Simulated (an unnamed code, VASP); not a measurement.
## Cross-check of GeCl2 (1T-GeCl2, 1 layer) between VASP and the unnamed code

Wanted: the spread between two codes on one cell, functional and k mesh. Of the first pair: The structure shown is the start of the unnamed-code relaxation below; VASP solves that cell, so the two are compared at the walk's first step.

Main program and level: unnamed code; plane waves, with VASP 6.6.1 beside it; PBE.

### 1. The structure

The cell holds 3 atoms: 2 Cl and 1 Ge. Cell: a = 3.039 Å, b = 3.039 Å, c = 19.588 Å, α = 90.0°, β = 90.0°, γ = 120.0°. Vacuum lies along c.

### 2. The unnamed code: relaxation, PBE

The unnamed code runs on its default PAW (the set named soft_2) files.

The two programs are compared at the cell with which this relaxation starts, whose forces are those of its first step.

input.yaml

```yaml
crystal:
  lattice:
    - [3.03854, 0.0, 0.0]
    - [-1.51927, 2.6314528304, 0.0]
    - [0.0, 0.0, 19.5883005154]
  atoms:
    - { symbol: Cl, position: [0.6666666667, 0.3333333333, 0.4339324891] }
    - { symbol: Ge, position: [0.0, 0.0, 0.5] }
    - { symbol: Cl, position: [0.3333333333, 0.6666666667, 0.5660675109] }
kpoints:
  mp_grid: { grid: [12, 12, 1] }
hamiltonian:
  xc: pbe
scf:
  occupations: { method: fermi_dirac, width: 0.05 }
  convergence: { dr2_threshold: 1.0e-08 }
efield:
  axis: 3
  dipole_correction: true
  ramp_position: 0.97
  ramp_width: 0.04
relax:
  f_tol: 0.01
  cell: { fix: [c, alpha, beta] }
output:
  write_potential: true
  write_density: true
  volumetric_format: npy
```

The run is started by

```sh
$ dft run input.yaml --threads 4 --pin off --max-ram 8192MiB --backend cpu --events-out ev --progress --plain --runs-dir out
```

Numbers of over 12 decimals in the logs are rounded to 6 here.

Log:

```text
Warning: relax.cell: scf.convergence.dr2_threshold = 1e-8 eV is looser than the 3e-10 eV advised for a relaxation that steers and ends on the stress (1e-10 eV for each atom of the cell: 3). What an SCF threshold leaves in a stress goes as its square root, and in the free energy as the threshold itself, and one threshold admits the most on a small cell: [figures from the program's tests cut] Set scf.convergence.dr2_threshold to 3e-10 eV or tighter. The threshold is an SCF's pass mark: one that does not reach it within its budget of iterations ends unconverged, or closes short of it on a stop that the run arms, and scf.convergence.dr2_threshold's page says what that costs each kind of run
Engine: dft, aarch64-unknown-linux-gnu
Pseudopotentials: kind: paw
Pseudopotential: Cl, paw, valence charge 7, recommended cutoff 420 eV (normal), Cl.paw
Pseudopotential: Ge, paw, valence charge 14, recommended cutoff 420 eV (normal), Ge.paw
Functional definition: PBE
  parameter kappa = 0.804
  parameter beta = 0.066725
  exchange = pbe_x(kappa = kappa, mu = beta*pi^2/3)
  correlation = pbe_c(beta = beta)
Crystal: 3 atoms, lattice volume = 156.624 Å³
Basis set: ecut = 420 eV, 3041 PW (Γ), exchange–correlation on 48×48×270 points (8 copies of the dense FFT grid, shifted against one another)
Bands: 18, of which v1, the nominal top of the filled ones, is band 14 counted from 1 (13 counted from 0)
Symmetry: 6 space group operations
k-points: 19 of 144 (time reversal used)
Non-local potential: Cl, projectors of the file, l = 0: 2, l = 1: 2, l = 2: 2
Non-local potential: Ge, projectors of the file, l = 0: 2, l = 1: 2, l = 2: 3, l = 3: 1
PAW form: soft (Blöchl's): semilocal exchange-correlation on the pseudo side does not see the compensation charge
PAW one-centre angular grid: Cl, 110 points (default); XC on 64 Gauss nodes
PAW one-centre angular grid: Ge, 590 points (default); XC on 64 Gauss nodes
Initial density: superposition of atomic densities (neutral atoms: chi_scale 0, normalization atom), corrected by the library's trained network
Initial wavefunctions: pseudopotential atomic-orbital guess
Functional: x = pbe(κ = 0.804, μ = 0.219515), c = pbe(β = 0.066725)
SCF iter   1: F=—  HF=-6449.732942 eV  |F-HF|=—  |Δ(HF+E_count)|=         —  Δρ=5.12e-3  dr2=7.81e-2  ethr=1.77e-3  p=-0.000 e·Å  D=-1.22e-4 V/Å  ΔV_dip=0.00 eV  dr2_dipole=3.84e-9  V_vac-E_F(+/−)=1.34/1.34 eV  ⟨swp⟩=10.1  Hψ=2371  notcnv=0
efield: sawtooth ramp at fractional position 0.9700 (set: `efield.ramp_position`, or a place that a band, a saddle search or an elastic batch's reference lends), width 0.0400; the density the first Hamiltonian is built on has a dipole p = -0.000 e·Å; the dipole correction subtracts the counter field D = -1.22e-4 V/Å, which shifts the + side's vacuum level by +0.00 eV against the − side's; the planar-averaged density in the ramp window peaks in size at 2.3e-5 e/Å³
preconditioner: auto → none  [insulator: Δε(μ)=0.805 eV  Ē_g=19.135 eV  σ=0.050 eV  W_gap=1.00  n_scr=12 (ndim 8)  ℏωp=15.7 eV  f_vac=0.695  D(μ)=0.00/eV (n_scr^D=0)  ε∞_Penn≈1.7]
SCF iter   2: F=—  HF=-6449.718053 eV  |F-HF|=—  |Δ(HF+E_count)|=   1.49e-2  Δρ=3.42e-3  dr2=3.31e-2  ethr=2.79e-4  p=-0.000 e·Å  D=-7.53e-5 V/Å  ΔV_dip=0.00 eV  dr2_dipole=2.48e-7  V_vac-E_F(+/−)=2.10/2.10 eV  ⟨swp⟩=4.1  Hψ=1027  notcnv=0
SCF iter   3: F=—  HF=-6449.711066 eV  |F-HF|=—  |Δ(HF+E_count)|=   6.99e-3  Δρ=1.83e-3  dr2=3.30e-3  ethr=1.18e-4  p=0.000 e·Å  D=1.59e-4 V/Å  ΔV_dip=-0.00 eV  dr2_dipole=1.32e-6  V_vac-E_F(+/−)=1.87/1.87 eV  ⟨swp⟩=2.5  Hψ=534  notcnv=0
SCF iter   4: F=—  HF=-6449.711072 eV  |F-HF|=—  |Δ(HF+E_count)|=   6.17e-6  Δρ=5.89e-4  dr2=4.29e-4  ethr=1.18e-5  p=-0.001 e·Å  D=-8.57e-4 V/Å  ΔV_dip=0.02 eV  dr2_dipole=3.73e-5  V_vac-E_F(+/−)=1.99/1.97 eV  ⟨swp⟩=3.2  Hψ=671  notcnv=0
SCF iter   5: F=—  HF=-6449.711507 eV  |F-HF|=—  |Δ(HF+E_count)|=   4.36e-4  Δρ=4.46e-4  dr2=2.96e-3  ethr=1.53e-6  p=0.003 e·Å  D=3.87e-3 V/Å  ΔV_dip=-0.08 eV  dr2_dipole=7.40e-4  V_vac-E_F(+/−)=1.97/2.05 eV  ⟨swp⟩=2.9  Hψ=719  notcnv=0  defer=1  recentre
SCF iter   6: F=—  HF=-6449.711182 eV  |F-HF|=—  |Δ(HF+E_count)|=   3.26e-4  Δρ=1.14e-4  dr2=2.41e-5  ethr=1.53e-6  p=-0.000 e·Å  D=-2.25e-4 V/Å  ΔV_dip=0.00 eV  dr2_dipole=2.63e-6  V_vac-E_F(+/−)=2.02/2.01 eV  ⟨swp⟩=2.0  Hψ=430  notcnv=0
SCF iter   7: F=—  HF=-6449.711168 eV  |F-HF|=—  |Δ(HF+E_count)|=   1.39e-5  Δρ=3.39e-5  dr2=5.78e-6  ethr=8.60e-8  p=0.000 e·Å  D=1.84e-6 V/Å  ΔV_dip=-0.00 eV  dr2_dipole=2.93e-8  V_vac-E_F(+/−)=2.03/2.03 eV  ⟨swp⟩=2.5  Hψ=617  notcnv=0
[...]
Basis set: ecut = 420 eV, 5225 PW (Γ), exchange–correlation on 54×54×270 points (8 copies of the dense FFT grid, shifted against one another)
iter 1 solved again at ethr=4.58e-7 eV; its pass at ethr=3.10e-3 eV (dr2=1.28e-4 eV) is discarded
SCF iter   1: F=—  HF=-6456.256765 eV  |F-HF|=—  |Δ(HF+E_count)|=         —  Δρ=7.91e-4  dr2=5.21e-5  ethr=4.58e-7  p=0.000 e·Å  D=8.36e-6 V/Å  ΔV_dip=-0.00 eV  dr2_dipole=3.17e-11  V_vac-E_F(+/−)=5.66/5.66 eV  ⟨swp⟩=3.1  Hψ=2887  notcnv=0
efield: sawtooth ramp at fractional position 0.9700 (set: `efield.ramp_position`, or a place that a band, a saddle search or an elastic batch's reference lends), width 0.0400; the density the first Hamiltonian is built on has a dipole p = 0.000 e·Å; the dipole correction subtracts the counter field D = 8.36e-6 V/Å, which shifts the + side's vacuum level by -0.00 eV against the − side's; the planar-averaged density in the ramp window peaks in size at 8.2e-6 e/Å³
preconditioner: auto → Resta (q_TF=auto, 1.878 Å⁻¹)  ε∞=1.9  [insulator: Δε(μ)=2.620 eV  Ē_g=10.326 eV  σ=0.050 eV  W_gap=1.00  n_scr=28 (ndim 8)  ℏωp=9.7 eV  f_vac=0.687  D(μ)=0.00/eV (n_scr^D=0)  ε∞_Penn≈1.9  vacuum switching on, ρ_ref=7.7e-3 e/Å³]
SCF iter   2: F=—  HF=-6456.278950 eV  |F-HF|=—  |Δ(HF+E_count)|=   2.22e-2  Δρ=3.98e-4  dr2=1.56e-5  ethr=1.86e-7  p=0.000 e·Å  D=1.02e-5 V/Å  ΔV_dip=-0.00 eV  dr2_dipole=3.12e-11  V_vac-E_F(+/−)=5.67/5.67 eV  ⟨swp⟩=2.4  Hψ=598  notcnv=0
SCF iter   3: F=—  HF=-6456.287186 eV  |F-HF|=—  |Δ(HF+E_count)|=   8.24e-3  Δρ=1.67e-4  dr2=2.34e-6  ethr=5.57e-8  p=0.000 e·Å  D=8.09e-6 V/Å  ΔV_dip=-0.00 eV  dr2_dipole=5.54e-11  V_vac-E_F(+/−)=5.66/5.66 eV  ⟨swp⟩=2.1  Hψ=565  notcnv=0
SCF iter   4: F=—  HF=-6456.289180 eV  |F-HF|=—  |Δ(HF+E_count)|=   1.99e-3  Δρ=5.75e-5  dr2=3.69e-7  ethr=8.36e-9  p=0.000 e·Å  D=1.27e-5 V/Å  ΔV_dip=-0.00 eV  dr2_dipole=4.83e-10  V_vac-E_F(+/−)=5.66/5.66 eV  ⟨swp⟩=3.1  Hψ=727  notcnv=0
SCF iter   5: F=—  HF=-6456.289521 eV  |F-HF|=—  |Δ(HF+E_count)|=   3.41e-4  Δρ=1.11e-5  dr2=3.41e-8  ethr=1.32e-9  p=0.000 e·Å  D=1.51e-6 V/Å  ΔV_dip=-0.00 eV  dr2_dipole=2.40e-9  V_vac-E_F(+/−)=5.66/5.66 eV  ⟨swp⟩=2.2  Hψ=651  notcnv=0
SCF iter   6: F=—  HF=-6456.289544 eV  |F-HF|=—  |Δ(HF+E_count)|=   2.29e-5  Δρ=2.26e-6  dr2=1.69e-8  ethr=3.57e-11  p=0.000 e·Å  D=1.59e-5 V/Å  ΔV_dip=-0.00 eV  dr2_dipole=1.79e-9  V_vac-E_F(+/−)=5.66/5.66 eV  ⟨swp⟩=13.2  Hψ=2672  notcnv=0
SCF iter   7: F=-6456.289546 eV  HF=-6456.289546 eV  |F-HF|=1.24e-7  |Δ(HF+E_count)|=   1.67e-6  Δρ=7.94e-7  dr2=5.59e-9  ethr=3.57e-11  p=0.000 e·Å  D=5.67e-6 V/Å  ΔV_dip=-0.00 eV  dr2_dipole=5.26e-10  V_vac-E_F(+/−)=5.66/5.66 eV  ⟨swp⟩=10.7  Hψ=2234  notcnv=0
SCF 13 converged in 7 iterations: F = -6456.289546 eV  dr2 = 5.59e-9
relax step  13: F+E_penalty+E_count = -6456.28954579 eV  Δ(F+E_penalty+E_count) = -1.063e-3 eV  max|allowed force component| = 6.762e-4 eV/Å  Δτ_max = 0.0000 Å  P = +0.002 GPa  Ω = 263.149 Å³  fix = [c, alpha, beta]  reactions: c +0.001 GPa  stress off target by 2.33e-3 GPa on what of the cell is left free  SCF on the basis re-selected at this cell (its energy is not comparable with the rows above)  (7 SCF iters)
basis re-selected at this cell: Δ(F+E_penalty+E_count) = -1.063e-3 eV, ΔP = +0.004 GPa vs the last step (what re-selecting the basis moved, of the pressure what is left beyond the Pulay correction that the steps carried, after the strain that the cell walked since its last selection, with what the two solves' SCF thresholds leave and, on support functions, any second-order correction that the steps lacked; it is no measure of the basis error at this ecutwfc). The dense FFT grid was sized anew with the basis: this SCF ran on 27×27×135 points, the steps before it on 25×25×135, so part of this shift can come from that change (see relax.cell in the input reference). [rest of the remark cut]
WARN: The output density's exchange-correlation potential varies sharply where the density is thin. Do not read a vacuum level from v_tot or v_xc, or from such a field of the output density. On a cell that repeats whose density bears no net charge and no dipole along the vacuum's axis use v_es (v_loc + v_h of the components); under efield.dipole_correction with no amplitude use v_es + v_field, which holds any externa [...]
SCF converged after 7 iterations
Free energy (F): -6456.289546 eV
Harris-Foulkes:  -6456.289546 eV  (|F-HF|=1.24e-7)
Internal energy: -6456.289546 eV  (E = F + TS)
E sigma→0 (E₀):  -6456.289546 eV
Fermi energy:    -2.702145 eV
Dipole field:    D = 0.000033 V/Å  (p = 0.000047 e·Å, saw-weighted, corrected)
Work function:   Φ+ = 5.6628 eV   Φ− = 5.6634 eV
Levels:          The Fermi level and band energies are counted from a zero that moves with the ramp; work functions are not
--- Per-component energies (eV) ---
  E_band       = -446.285883
  E_kinetic    = 428.135397
  E_local      = -13934.866305  (includes V_loc(G=0)·N_el)
  E_nonlocal   = 468.156212
  E_hartree    = 6594.614718
  E_xc         = -288.241610
  E_vxc        = -306.060430  (∫ρ·V_xc dr)
  E_paw        = -3329.785922  (= ΣΔE_a)
  E_vpaw       = -290.885596  (= ΣTr[D̂ρ^β])
  E_aug_tail   = 0.000519  (compensation charges beyond the density's cutoff)
  E_efield     = 0.000000  (sawtooth field / dipole correction)
  E_vefield    = -0.000179  (∫n·V_field dr)
  E_ewald      = 3605.697445
  E_smearing   = -0.000000  (= −TS)
  E_closure    = -0.000000  (closes the sum)
  Σ components = -6456.289546   (vs F -6456.289546, Δ=0.00e0)
--- Forces (eV/Å), atoms counted from 1 ---
  atom   1  Cl     0.00000000     0.00000000    -0.00067515
  atom   2  Ge     0.00000000    -0.00000000     0.00005237
  atom   3  Cl    -0.00000000    -0.00000000     0.00062593
  max |Σ_I F_I| component: 3.15e-6 eV/Å
--- Stress (GPa, compression-positive) ---
        0.002326       0.000000      -0.000000
        0.000000       0.002326       0.000000
       -0.000000       0.000000       0.001214
  P = ⅓ Tr σ = 0.0020 GPa (0.020 kbar)
--- Band table (eV; the first three rows and the last of 19) ---
  k-point 0: bands = [... 10 lower, -5.7647, -5.7647, -5.7198, -4.7182, -1.4559, -0.0380, -0.0380, 2.4590]
  k-point 1: bands = [... 10 lower, -5.8539, -5.7108, -5.6830, -4.5306, -1.2459, -0.0993, 0.0351, 2.5836]
  k-point 2: bands = [... 10 lower, -6.1290, -5.7015, -5.6419, -4.2913, -0.8540, -0.0535, 0.2203, 2.8547]
  k-point 18: bands = [... 10 lower, -7.1247, -5.7777, -5.7776, -4.0736, 0.5797, 0.5797, 0.9327, 4.6398]
--- Relaxed structure (11 steps of the walk, 11 accepted, 2 SCFs on fresh bases) ---
  F+E_penalty+E_count = -6456.28954579 eV   max|allowed force component| = 6.762e-4 eV/Å   (the final SCF, on the basis selected at the relaxed cell)
  cell:  # Å, volume = 263.1494 Å³
    - [3.938560, 0, 0]
    - [-1.969280, 3.410893, 0]
    - [0, 0, 19.5883005154]
  atoms:
    - { symbol: Cl, position: [0.666667, 0.333333, 0.424919] }
    - { symbol: Ge, position: [0, 0, 0.500000] }
    - { symbol: Cl, position: [0.333333, 0.666667, 0.575081] }
```

The job ended after 23 s (4 threads of Arm Neoverse V1, shared host; peak memory 0.53 GiB).

### 3. VASP: single point, PBE, start cell, pair 1

The same cell, functional, mesh and smearing now go to VASP, with its own data sets.

Lines of VASP's logs that name or quote its potential files are left out.

INCAR

```
SYSTEM = GeCl2
PREC = Accurate
ENCUT = 410
EDIFF = 1E-06
NELM = 120
ISMEAR = -1
SIGMA = 0.05
LREAL = .FALSE.
ALGO = Normal
GGA = PE
NBANDS = 20
LORBIT = 11
LWAVE = .FALSE.
LCHARG = .FALSE.
ISIF = 2
LDIPOL = .TRUE.
IDIPOL = 3
DIPOL = 0.5 0.5 0.5
LVHAR = .TRUE.
LASPH = .TRUE.
GGA_COMPAT = .FALSE.
EFERMI = MIDGAP
NELMDL = -8
```

POSCAR

```
GeCl2
1.0
    3.0385400000      0.0000000000      0.0000000000
   -1.5192700000      2.6314530000      0.0000000000
    0.0000000000      0.0000000000     19.5883010000
Cl Ge
2 1
Direct
    0.6666666667      0.3333333333      0.4339324784
    0.3333333333      0.6666666667      0.5660675216
    0.0000000000      0.0000000000      0.4999999745
```

KPOINTS

```
Automatic mesh
0
Gamma
12 12 1
0 0 0
```

Potentials, in the order of the species: Cl and Ge_d (PBE family, release 64).

The run is started by

```sh
$ mpirun -np 1 vasp_std
```

Log:

```text
[banner, memory and clock lines left out]
running    1 mpi-ranks, on    1 nodes
 distrk:  each k-point on    1 cores,    1 groups
 distr:  one band on    1 cores,    1 groups

 POSCAR found type information on POSCAR ClGe
 POSCAR found :  2 types and       3 ions
 LDA part: xc-table for (Slater+PW92), standard interpolation
 POSCAR, INCAR and KPOINTS ok, starting setup
 FFT: planning ... GRIDC
 FFT: planning ... GRID_SOFT
 FFT: planning ... GRID
 WAVECAR not read
 entering main loop
       N       E                     dE             d eps       ncg     rms          rms(c)
DAV:   1     0.273360666537E+03    0.27336E+03   -0.11986E+04   828   0.153E+03
DAV:   2     0.337491192877E+02   -0.23961E+03   -0.22941E+03   984   0.424E+02
DAV:   3    -0.264823308159E+01   -0.36397E+02   -0.35982E+02  1060   0.138E+02
DAV:   4    -0.405189122860E+01   -0.14037E+01   -0.13963E+01  1052   0.321E+01
DAV:   5    -0.409656059680E+01   -0.44669E-01   -0.44661E-01  1128   0.518E+00
DAV:   6    -0.409742094548E+01   -0.86035E-03   -0.86033E-03  1200   0.565E-01
DAV:   7    -0.409745206799E+01   -0.31123E-04   -0.31122E-04  1148   0.952E-02
DAV:   8    -0.409745377028E+01   -0.17023E-05   -0.17024E-05  1184   0.207E-02    0.225E+01
DAV:   9    -0.391647847862E+01    0.18098E+00   -0.31363E-01  1024   0.550E+00    0.130E+01
DAV:  10    -0.389452324033E+01    0.21955E-01   -0.28225E-01  1052   0.404E+00    0.109E+00
DAV:  11    -0.388876396423E+01    0.57593E-02   -0.41161E-02   960   0.171E+00    0.315E-01
DAV:  12    -0.388881107705E+01   -0.47113E-04   -0.23271E-03  1028   0.472E-01    0.108E-01
DAV:  13    -0.388878093276E+01    0.30144E-04   -0.27126E-04  1028   0.200E-01    0.253E-02
DAV:  14    -0.388879502690E+01   -0.14094E-04   -0.49624E-05  1128   0.777E-02    0.111E-02
DAV:  15    -0.388881316821E+01   -0.18141E-04   -0.17912E-05   984   0.389E-02    0.642E-03
DAV:  16    -0.388883543074E+01   -0.22263E-04   -0.99677E-06   896   0.134E-02    0.501E-03
DAV:  17    -0.388885993160E+01   -0.24501E-04   -0.58211E-06   816   0.771E-03    0.458E-03
DAV:  18    -0.388887353719E+01   -0.13606E-04   -0.19435E-06   804   0.611E-03    0.863E-04
DAV:  19    -0.388887944293E+01   -0.59057E-05   -0.13428E-06   720   0.253E-03    0.789E-04
DAV:  20    -0.388888067264E+01   -0.12297E-05   -0.26017E-07   732   0.119E-03    0.234E-04
DAV:  21    -0.388888200795E+01   -0.13353E-05   -0.13492E-07   724   0.130E-03    0.287E-04
DAV:  22    -0.388888277083E+01   -0.76287E-06   -0.17297E-08   748   0.542E-04
   1 F= -.38888828E+01 E0= -.38888766E+01  d E =-.122427E-04
```

[end of part 1 of 2]

[Lines on the potential files, build, host, timing and source positions are cut from VASP's logs without a mark.]

[Logs are printed without paths, hosts, clocks, repeated set-up lines and the standing remarks that a program may print on its own settings, such as how far it seeks lower states.]

[Hosts, paths, dates, database ids (printed as entryN), source tags and the programs' standing remarks are cut or masked in the printed files.]

[VASP runs that did not converge can be left out without a line of their own.]
